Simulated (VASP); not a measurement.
# RbScS2 in VASP: a series of runs

One slab, RbScS2, is run at these levels: PBE; tasks: single point, molecular dynamics.

Everything below comes from runs of VASP 6.6.1. Logs are shortened: lines on timing, memory, paths and dates and some standing lists are left out, and cuts for length are marked.

### 1 Starting point

The cell holds a slab with vacuum, 4 atoms: a = 3.927 Å, b = 4.010 Å, c = 18.871 Å, α = 90.00°, β = 90.00°, γ = 59.47°.

The cell was built by a generator and needn't be a form met in nature.

### 2 Single point, PBE

The input, INCAR:

```
ALGO = Fast ; EDIFF = 1E-6
ENCUT = 520 ; GGA = PE
ISIF = 2 ; ISMEAR = 1
LASPH = True ; LCHARG = True
LELF = True ; LREAL = False
LVHAR = True ; LWAVE = False
NBANDS = 24 ; NELM = 100
PREC = Accurate ; SIGMA = 0.15
```

The input, KPOINTS:

```
k-points
0
Gamma
  4 4 1
```

The input, POSCAR:

```
RbScS2
1.0
    3.9273450000      0.0000000000      0.0000000000
    2.0370620000      3.4537280000      0.0000000000
    0.0000000000      0.0000000000     18.8711230000
Rb Sc S
1 1 2
Direct
    0.8711885314      0.9744681689      0.0697407356
    0.2698298255      0.3604687457      0.2868206095
    0.0062560331      0.0353093816      0.3532373246
    0.6691217918      0.5902613060      0.1862216149
```

Potentials or basis: VASP PAW PBE potentials, release 64 (Rb_sv, Sc_sv, S).

Run with:

```
$ cat potpaw_PBE.64/Rb_sv/POTCAR potpaw_PBE.64/Sc_sv/POTCAR potpaw_PBE.64/S/POTCAR > POTCAR
$ mpirun -np 1 vasp_std > vasp.out
```

OUTCAR:

```text
EDIFF = 1E-6
   ENCUT = 520
   GGA = PE
   ISIF = 2
   ISMEAR = 1
   LASPH = True
   LREAL = False
   NELM = 100
   PREC = Accurate

 ion  position               nearest neighbor table
   1  0.871  0.974  0.070-   4 3.01   4 3.09   4 3.48   2 4.59
   2  0.270  0.360  0.287-   3 2.39   3 2.67   3 2.79   4 2.79   4 2.89   1 4.59
   3  0.006  0.035  0.353-   2 2.39   2 2.67   2 2.79
   4  0.669  0.590  0.186-   2 2.79   2 2.89   1 3.01   1 3.09   1 3.48

  LATTYP: Found a simple monoclinic cell.
 ALAT       =     3.9273450000
 B/A-ratio  =     4.8050586338
 C/A-ratio  =     1.0025049013
 COS(beta)  =    -0.4801105731

  Lattice vectors:

 A1 = (   3.9273450000,   0.0000000000,   0.0000000000)
 A2 = (   0.0000000000,   0.0000000000, -18.8711230000)
 A3 = (  -1.8902830000,   3.4537280000,   0.0000000000)

Analysis of symmetry for initial positions (statically):
=====================================================================
 Subroutine PRICEL returns:
 Original cell was already a primitive cell.

 Routine SETGRP: Setting up the symmetry group for a
 simple monoclinic supercell.

 Subroutine GETGRP returns: Found  1 space group operations
 (whereof  1 operations were pure point group operations)
 out of a pool of  4 trial point group operations.

The static configuration has the point symmetry C_1 .

Analysis of symmetry for dynamics (positions and initial velocities):
=====================================================================
 Subroutine PRICEL returns:
 Original cell was already a primitive cell.

 Routine SETGRP: Setting up the symmetry group for a
 simple monoclinic supercell.

 Subroutine GETGRP returns: Found  1 space group operations
 (whereof  1 operations were pure point group operations)
 out of a pool of  4 trial point group operations.

The dynamic configuration has the point symmetry C_1 .

 Subroutine INISYM returns: Found  1 space group operations
 (whereof  1 operations are pure point group operations),
 and found     1 'primitive' translations

----------------------------------------------------------------------------------------

[... 77 lines left out ...]
   LSORBIT =      F    spin-orbit coupling
   LASPH  =      T    aspherical Exc in radial PAW
   ENCUT  =  520.0 eV  38.22 Ry    6.18 a.u.   7.30  7.46 35.09*2*pi/ulx,y,z
   NELM   =    100;   NELMIN=  2; NELMDL= -5     # of ELM steps
   EDIFF  = 0.1E-05   stopping-criterion for ELM
   LREAL  =      F    real-space projection
   EDIFFG = 0.1E-04   stopping-criterion for IOM
   NSW    =      0    number of steps for IOM
   IBRION =     -1    ionic relax: 0-MD 1-quasi-New 2-CG
   NFREE  =      0    steps in history (QN), initial steepest desc. (CG)
   ISIF   =      2    stress and relaxation
   ISYM   =      2    0-nonsym 1-usesym 2-fastsym
   POTIM  = 0.5000    time-step for ionic-motion
   TEBEG  =    0.0;   TEEND  =   0.0 temperature during run
   PSTRESS=    0.0 pullay stress
   NELECT =      32.0000    total number of electrons
   NUPDOWN=      -1.0000    fix difference up-down
   EMIN   =  10.00;   EMAX   =-10.00  energy-range for DOS
   EFERMI =   0.00;   METHOD = LEGACY
   ISMEAR =     1;   SIGMA  =   0.15  broadening in eV -4-tet -1-fermi 0-gaus
   EFERMI_NEDOS =   21; number of points for ismear=-14 and -15
   IALGO  =     68    algorithm
   IMIX   =      4    mixing-type and parameters
     AMIX     =   0.40;   BMIX     =  1.00
     AMIX_MAG =   1.60;   BMIX_MAG =  1.00
  volume/ion in A,a.u.               =      63.99       431.84
  Fermi-wavevector in a.u.,A,eV,Ry     =   0.818584  1.546899  9.116986  0.670080
  Thomas-Fermi vector in A             =   1.929237
   LORBIT       =      0    0 simple, 1 ext, 2 COOP (PROOUT), +10 PAW based schemes
   GGA     = PE    functional components
   LHFCALC =     F    Hartree Fock is set to
   AEXX    =    0.0000 exact exchange contribution
   IVDW    =     0    specifies the selected vdW correction
   LEPSILON=     F    determine dielectric tensor
   LRPA    =     F    only Hartree local field effects (RPA)
 non-spin polarized calculation
 RMM-DIIS sequential band-by-band and
 Methfessel and Paxton  Order N= 1 SIGMA  =   0.15
  energy-cutoff  :      520.00
  volume of cell :      255.97
 maximum number of plane-waves:      6941
 NGX is ok and might be reduce to    30
   NGX = 15   NGY = 15   NGZ = 71

 number of electron      31.9999999 magnetization

 Free energy of the ion-electron system (eV)
  ---------------------------------------------------
  ext. energy  EPLUGINS =         0.00000000
  ---------------------------------------------------
  free energy    TOTEN  =       -20.19987881 eV

  energy without entropy =      -20.19693478  energy(sigma->0) =      -20.19889747

 E-fermi :  -1.2240     XC(G=0):  -4.4406

 val. band max:       -1.2534964468   @ k =   0.0000   0.0000   0.0000
 cond. band min:      -1.1868557866   @ k =   0.0000   0.0000   0.0000
 fundamental gap:      0.0666406602
 Fermi energy:        -1.2239877403

 k-point     1 :       0.0000    0.0000    0.0000
  band No.  band energies     occupation
      1     -50.5698      2.00000
      2     -29.3451      2.00000
      3     -29.1896      2.00000
      4     -29.1465      2.00000
      5     -29.0668      2.00000
      6     -13.7396      2.00000
[... 259 lines left out ...]
     23       2.4523      0.00000
     24       2.8984      0.00000

------------------------ aborting loop because EDIFF is reached ----------------------------------------

  FORCE on cell =-STRESS in cart. coord.  units (eV):
  Direction    XX          YY          ZZ          XY          YZ          ZX
  --------------------------------------------------------------------------------------
  -------------------------------------------------------------------------------------
  Total       -1.6738325     -1.0138844     -4.7886168      0.6878334     -0.8432382     -1.9585171
  in kB      -10.4770171     -6.3462050    -29.9733811      4.3053545     -5.2780796    -12.2589429
  external PRESSURE =     -15.5988677 kB  Pullay stress =       0.0000000 kB

 VOLUME and BASIS-vectors are now :
 -----------------------------------------------------------------------------
  energy-cutoff  :      520.00
  volume of cell :      255.97
      direct lattice vectors                 reciprocal lattice vectors
     3.927345000  0.000000000  0.000000000     0.254624944 -0.150181716  0.000000000
     2.037062000  3.453728000  0.000000000     0.000000000  0.289542199  0.000000000
     0.000000000  0.000000000 18.871123000     0.000000000  0.000000000  0.052991017

 POSITION                                       TOTAL-FORCE (eV/Angst)
 -----------------------------------------------------------------------------------
      5.40651      3.36555      1.31609         0.222999     -0.024969      0.633572
      1.79401      1.24496      5.41263         0.850490      0.470257     -0.730118
      0.09650      0.12195      6.66599        -0.978969     -0.568610     -0.585554
      3.83027      2.03860      3.51421        -0.094520      0.123321      0.682100
 -----------------------------------------------------------------------------------
    total drift:                                0.000903     -0.000191      0.017303

  FREE ENERGIE OF THE ION-ELECTRON SYSTEM (eV)
  ---------------------------------------------------
  free  energy   TOTEN  =       -20.1998788065 eV

  energy  without entropy=      -20.1969347850  energy(sigma->0) =      -20.19889747
```

stdout:

```text
POSCAR found type information on POSCAR RbScS
 POSCAR found :  3 types and       4 ions
 scaLAPACK will be used
 LDA part: xc-table for (Slater+PW92), standard interpolation
 POSCAR, INCAR and KPOINTS ok, starting setup
 FFT: planning ... GRIDC
 FFT: planning ... GRID_SOFT
 FFT: planning ... GRID
 WAVECAR not read
 entering main loop
WARNING in EDDRMM: call to ZHEGV failed, returncode =   8  4     11
WARNING in EDDRMM: call to ZHEGV failed, returncode =   6  3     13
WARNING in EDDRMM: call to ZHEGV failed, returncode =   8  4     16
```

Wall time 6.3 min (1 thread of Intel Xeon Platinum 8488C (Sapphire Rapids), shared host); peak memory 0.41 GiB.

Results:

```yaml
Free_energy: -20.1999 eV
Largest_force: 1.275 eV/Å
Band_gap_on_the_k_mesh: 0.07 eV, direct
```

Forces in eV/Å, atoms in the order of the input:
```
Rb   0.223 -0.025  0.634
Sc   0.850  0.470 -0.730
S   -0.979 -0.569 -0.586
S   -0.095  0.123  0.682
```

Caveat: the k mesh is coarse (spacing up to 0.46 Å⁻¹), so the values aren't converged.

### 3 Single point, PBE

The input, INCAR:

```
SYSTEM = RbScS2
  PREC = Accurate
  ENCUT = 520
  EDIFF = 1E-6
  ISMEAR = 1
  SIGMA = 0.15
  LREAL = .False.
  LASPH = .True.
  NELM = 100
  ALGO = Normal
  ISIF = 2
  LWAVE = .False.
  LCHARG = .False.
  GGA = PE
  NBANDS = 24
```

The input, KPOINTS:

```
regular mesh
0
Gamma
  4 4 1
  0 0 0
```

The input, POSCAR:

```
RbScS2
1.0
    3.9273450000      0.0000000000      0.0000000000
    2.0370620000      3.4537280000      0.0000000000
    0.0000000000      0.0000000000     18.8711230000
Rb Sc S
1 1 2
Direct
    0.8798262313      0.9714838574      0.0719156989
    0.2636315818      0.3895167772      0.2829654070
   -0.0215762048      0.0180697496      0.3492338002
    0.6826186133      0.5747238926      0.1898328997
```

Potentials or basis: VASP PAW PBE potentials, release 64 (Rb_sv, Sc_sv, S).

Run with:

```
$ cat potpaw_PBE.64/Rb_sv/POTCAR potpaw_PBE.64/Sc_sv/POTCAR potpaw_PBE.64/S/POTCAR > POTCAR
$ mpirun -np 1 vasp_std > vasp.out
```

Wall time 2.3 min (1 thread of Intel Xeon Platinum 8488C (Sapphire Rapids), shared host); peak memory 0.37 GiB.

The run converged. Its results:

- Free energy: -20.4401 eV
- Largest force: 0.806 eV/Å
- Band gap on the k mesh: 0.07 eV, direct

Forces in eV/Å, atoms in the order of the input:
```
Rb   0.181 -0.084  0.647
Sc   0.251 -0.327  0.047
S   -0.217  0.124 -0.766
S   -0.216  0.286  0.072
```

Levels at points of the mesh, in eV from the valence-band top:
```
           k point  band 14  band 15  band 16  band 17  band 18  band 19
(0.00, 0.00, 0.00)    -0.80    -0.16     0.00     0.07     1.96     2.76
(0.50, 0.00, 0.00)    -1.09    -1.00    -0.47     2.08     2.23     2.77
(0.00, 0.50, 0.00)    -1.13    -0.51    -0.36     1.88     2.05     2.52
(0.50, 0.50, 0.00)    -0.93    -0.70    -0.34     1.89     2.06     2.69
```

Caveat: the k mesh is coarse (spacing up to 0.46 Å⁻¹), so the values aren't converged.

### 4 Single point, PBE

The input, INCAR:

```
PREC = Accurate
ENCUT = 520
EDIFF = 1E-6
ISMEAR = 1
SIGMA = 0.15
LREAL = F
LASPH = T
NELM = 100
ALGO = Normal
ISIF = 2
LWAVE = F
LCHARG = F
GGA = PE
NBANDS = 24
```

The input, KPOINTS:

```
Automatic mesh
0
Gamma
  4 4 1
```

The input, POSCAR:

```
RbScS2
1.0
    3.9273450000      0.0000000000      0.0000000000
    2.0370620000      3.4537280000      0.0000000000
    0.0000000000      0.0000000000     18.8711230000
Rb Sc S
1 1 2
Direct
    0.8899345058      0.9679097485      0.0749647491
    0.2635021767      0.4133458107      0.2792026209
   -0.0549000083      0.0034776914      0.3426586219
    0.6891760472      0.5654304566      0.1935561016
```

Run with:

```
$ cat potpaw_PBE.64/Rb_sv/POTCAR potpaw_PBE.64/Sc_sv/POTCAR potpaw_PBE.64/S/POTCAR > POTCAR
$ mpirun -np 1 vasp_std > vasp.out
```

It took 2.2 min on 1 thread of Intel Xeon Platinum 8488C (Sapphire Rapids), shared host; peak memory 0.37 GiB.

It converged, with:

| Property | Result |
| --- | --- |
| Free energy | -20.4114 eV |
| Largest force | 1.238 eV/Å |
| Band gap on the k mesh | 0.20 eV, indirect (least direct gap 0.21 eV) |

Forces on the atoms (eV/Å):
```
Rb   0.159 -0.116  0.620
Sc  -0.075 -1.233  0.082
S    0.188  0.855 -0.023
S   -0.272  0.493 -0.679
```

Levels at points of the mesh, in eV from the valence-band top:
```
           k point  band 14  band 15  band 16  band 17  band 18  band 19
(0.00, 0.00, 0.00)    -0.70    -0.14    -0.02     0.20     2.00     3.12
(0.50, 0.00, 0.00)    -1.10    -0.67    -0.20     2.14     2.28     3.11
(0.00, 0.50, 0.00)    -1.11    -0.24    -0.09     1.92     2.10     2.81
(0.50, 0.50, 0.00)    -0.97    -0.77    -0.15     1.96     2.12     3.26
```

Caveat: the k mesh is coarse (spacing up to 0.46 Å⁻¹), so the values aren't converged.

### 5 Molecular dynamics, PBE

The input, INCAR:

```
  ALGO = Normal
  ANDERSEN_PROB = 0.0
  EDIFF = 1E-5
  ENCUT = 520
  GGA = PE
  IBRION = 0
  ISIF = 2
  ISMEAR = 1
  ISYM = 0
  LASPH = True
  LCHARG = False
  LREAL = False
  LWAVE = False
  MDALGO = 1
  NELM = 100
  NELMIN = 4
  NSW = 30
  POTIM = 1.5
  PREC = Accurate
  RANDOM_SEED = 429989 0 0
  SIGMA = 0.15
  TEBEG = 300.0
  TEEND = 300.0
```

The input, KPOINTS:

```
k-points
0
Gamma
  4 4 1
```

The input, POSCAR:

```
RbScS2
1.0
    3.9273450000      0.0000000000      0.0000000000
    2.0370620000      3.4537280000      0.0000000000
    0.0000000000      0.0000000000     18.8711230000
Rb Sc S
1 1 2
Direct
    0.8640560000      0.9772680000      0.0684310000
    0.2831920000      0.3375330000      0.2888620000
    0.0230590000      0.0419360000      0.3551590000
    0.6525960000      0.6083320000      0.1849290000
```

Run with:

```
$ cat potpaw_PBE.64/Rb_sv/POTCAR potpaw_PBE.64/Sc_sv/POTCAR potpaw_PBE.64/S/POTCAR > POTCAR
$ mpirun -np 1 vasp_std > vasp.out
```

Run time: 12 min. Hardware: 1 thread of Intel Xeon Platinum 8488C (Sapphire Rapids), shared host; peak memory 0.45 GiB.

The path:
| step | potential energy change (eV) | largest force (eV/Å) | pressure (GPa) | volume (Å³) | temperature (K) |
| --- | --- | --- | --- | --- | --- |
| 1 | 0.0000 | 2.1921 | -1.36 | 255.97 | 303 |
| 2 | -0.0060 | 2.2017 | -1.35 | 255.97 | 318 |
| 3 | -0.0173 | 2.1853 | -1.35 | 255.97 | 347 |
| 4 | -0.0336 | 2.1488 | -1.36 | 255.97 | 389 |
| 5 | -0.0547 | 2.0920 | -1.38 | 255.97 | 444 |
| 6 | -0.0801 | 2.0084 | -1.41 | 255.97 | 509 |
| 7 | -0.1090 | 1.9165 | -1.43 | 255.97 | 583 |
| 8 | -0.1406 | 1.8047 | -1.46 | 255.97 | 665 |
| 9 | -0.1743 | 1.6879 | -1.50 | 255.97 | 752 |
| 10 | -0.2093 | 1.5605 | -1.53 | 255.97 | 842 |
| 11 | -0.2447 | 1.4333 | -1.56 | 255.97 | 933 |
| 12 | -0.2799 | 1.3002 | -1.58 | 255.97 | 1024 |
| 13 | -0.3143 | 1.1727 | -1.60 | 255.97 | 1112 |
| 14 | -0.3471 | 1.0450 | -1.60 | 255.97 | 1197 |
| 15 | -0.3780 | 0.9257 | -1.60 | 255.97 | 1276 |
| 16 | -0.4065 | 0.8130 | -1.58 | 255.97 | 1350 |
| 17 | -0.4320 | 0.7134 | -1.55 | 255.97 | 1416 |
| 18 | -0.4544 | 0.6813 | -1.51 | 255.97 | 1473 |
| 19 | -0.4731 | 0.6860 | -1.46 | 255.97 | 1522 |
| 20 | -0.4881 | 0.6925 | -1.39 | 255.97 | 1560 |
| 21 | -0.4989 | 0.6985 | -1.31 | 255.97 | 1588 |
| 22 | -0.5054 | 0.7058 | -1.21 | 255.97 | 1605 |
| 23 | -0.5074 | 0.7124 | -1.11 | 255.97 | 1610 |
| 24 | -0.5049 | 0.7278 | -0.99 | 255.97 | 1604 |
| 25 | -0.4978 | 0.8288 | -0.87 | 255.97 | 1585 |
| 26 | -0.4862 | 0.9413 | -0.73 | 255.97 | 1555 |
| 27 | -0.4702 | 1.0614 | -0.58 | 255.97 | 1514 |
| 28 | -0.4500 | 1.1885 | -0.43 | 255.97 | 1462 |
| 29 | -0.4261 | 1.3197 | -0.27 | 255.97 | 1401 |
| 30 | -0.3989 | 1.4543 | -0.11 | 255.97 | 1331 |

Caveat: the k mesh is coarse (spacing up to 0.46 Å⁻¹), so the values aren't converged.
